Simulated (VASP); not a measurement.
Computed with vdW-DF-cx, VASP's PBE PAW potentials (set 64) (plane waves; VASP).

Input for VASP

### INCAR
```
SYSTEM = PtTe2
PREC = Accurate; ENCUT = 520; LREAL = .False.
LASPH = .True.
EDIFF = 1E-7; NELM = 100; ALGO = Normal
LMAXMIX = 6
ISMEAR = 1; SIGMA = 0.1
GGA = CX; LUSE_VDW = .True.; AGGAC = 0.0
IBRION = 2; NSW = 30; ISIF = 4
EDIFFG = -0.01
LWAVE = .False.; LCHARG = .False.
```

POSCAR:
```
PtTe2
1
    2.0073916295    -3.4769039125     0.0000000000
    2.0073916295     3.4769039125     0.0000000000
    0.0000000000     0.0000000000     5.0836876428
Te Pt
2 1
Direct
  0.3333330000   0.6666670000   0.2646296166
  0.6666670000   0.3333330000   0.7353703834
  1.0000000000   0.0000000000   0.0000000000
```

**KPOINTS**
```
Automatic mesh
0
Gamma
9 9 6
0 0 0
```

POTCAR, in this order: Te Pt (PBE.64 set). Program: vasp_std.

**Question.** What will the output report for the number of irreducible k-points (NKPTS), largest plane-wave count, number of space-group operations, FFT grid (NGX, NGY, NGZ)?

**Answer.** 
The number of irreducible k-points (NKPTS) is 62 and the largest plane-wave count is 1938. The number of space-group operations is 12 and the FFT grid (NGX, NGY, NGZ) is 30 × 30 × 40.

The compound is PtTe2 in the 1T layered structure. This cell is one point of a volume scan, at 0.97 of the reference volume. Symmetry was kept, so distortions that lower it aren't found.
